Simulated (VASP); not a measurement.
Here is a VASP 6.6.1 calculation.

INCAR

```
SYSTEM = Ta2NF2
ALGO     = Normal         ! electronic algorithm
DIPOL    = 0.5 0.5 0.500
EDIFF    = 1E-6           ! SCF threshold, eV
ENCUT    = 520            ! plane-wave cutoff, eV
GGA      = PE             ! functional
IDIPOL   = 3            
ISIF     = 2              ! what is computed and relaxed
ISMEAR   = 0              ! smearing method
IVDW     = 12             ! dispersion correction
LASPH    = .TRUE.         ! aspherical terms in the spheres
LCHARG   = .FALSE.        ! write CHGCAR
LDIPOL   = .TRUE.       
LREAL    = .FALSE.        ! projectors in reciprocal space
LWAVE    = .FALSE.        ! write WAVECAR
NBANDS   = 28             ! bands
NELM     = 60             ! most SCF steps
PREC     = Accurate       ! precision mode
SIGMA    = 0.1            ! smearing width, eV
```

Contents of KPOINTS:

```
k-points
0
G
  12 12 1
  0 0 0
```

File POSCAR:

```
Ta2NF2
1.0
    3.3459974251      0.0000000000      0.0000000000
   -1.6729987125      2.8977187712      0.0000000000
    0.0000000000      0.0000000000     34.0000000000
Ta N F
2 1 2
Direct
    0.3333333333      0.6666666667      0.5287049740
    0.6666666667      0.3333333333      0.4712950260
    0.0000000000      0.0000000000      0.5000000000
    0.6666666667      0.3333333333      0.5672474724
    0.3333333333      0.6666666667      0.4327525276
```

Potentials or basis: VASP PAW PBE potentials, release 64 (Ta_pv, N, F).

Command:

```console
$ cat potpaw_PBE.64/Ta_pv/POTCAR potpaw_PBE.64/N/POTCAR potpaw_PBE.64/F/POTCAR > POTCAR
$ mpirun -np 1 vasp_std > vasp.out
```

(1) Estimate the dispersion energy per atom.

(2) Predict the band gap on the k mesh.

## Answers

(1) -0.196 eV.

(2) none (metal or under the smearing width).

Caveat: an odd number of electrons without spin polarisation forces a metal; a magnetic or distorted state may lie lower.

The PBE+D3(BJ) single point behind this (5 atoms in its input) took 4.7 min on one MPI rank of AMD EPYC 7R13 (Zen 3). The host was shared with other jobs, which can slow a run.
